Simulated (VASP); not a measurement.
Set up this calculation in VASP 6.6.1, as the native input.

```
Task                   : single point
Functional             : PBE
Dispersion             : D3(BJ)
Potentials or basis    : VASP PAW PBE potentials, release 64 (Sr_sv, Cl, Br)
Cutoff                 : 520 eV
k mesh                 : 6 × 6 × 1
Occupations            : gaussian, width 0.02 eV
Spin                   : no spin polarisation
Dipole correction      : yes
Further INCAR settings : ALGO = Normal; EDIFF = 1e-07; NBANDS = 19
```

The structure of SrBrCl lies in POSCAR:

```
SrBrCl
1.0
    4.4590200437      0.0000000000      0.0000000000
   -2.2295100218      3.8616246338      0.0000000000
    0.0000000000      0.0000000000     32.0000000000
Sr Cl Br
1 1 1
Direct
    0.0000000000      0.0000000000      0.5027008392
    0.3333333333      0.6666666667      0.5456344780
    0.6666666667      0.3333333333      0.4516646829
```

The cell was built by a generator and needn't be a form met in nature.

One way to write it, as run:

INCAR

```
PREC = Accurate ; ENCUT = 520
EDIFF = 1E-7 ; ISMEAR = 0
SIGMA = 0.02 ; LREAL = F
LASPH = T ; NELM = 100
ALGO = Normal ; ISIF = 2
LWAVE = F ; LCHARG = F
LDIPOL = T ; IDIPOL = 3
DIPOL = 0.5 0.5 0.500 ; GGA = PE
IVDW = 12 ; NBANDS = 19
```

KPOINTS

```
regular mesh
0
Gamma
  6 6 1
```

Potentials or basis: VASP PAW PBE potentials, release 64 (Sr_sv, Cl, Br).

Launch:

```console
$ cat potpaw_PBE.64/Sr_sv/POTCAR potpaw_PBE.64/Cl/POTCAR potpaw_PBE.64/Br/POTCAR > POTCAR
$ mpirun -np 1 vasp_std > vasp.out
```

Results of the run:

The largest force is 0.020 eV/Å and the band gap on the k mesh is 5.37 eV, direct. The dispersion energy per atom is -0.139 eV.

It took 3.4 min on 1 thread of Intel(R) Xeon(R) 6975P-C (Granite Rapids), on a shared host, peak memory 0.69 GiB.
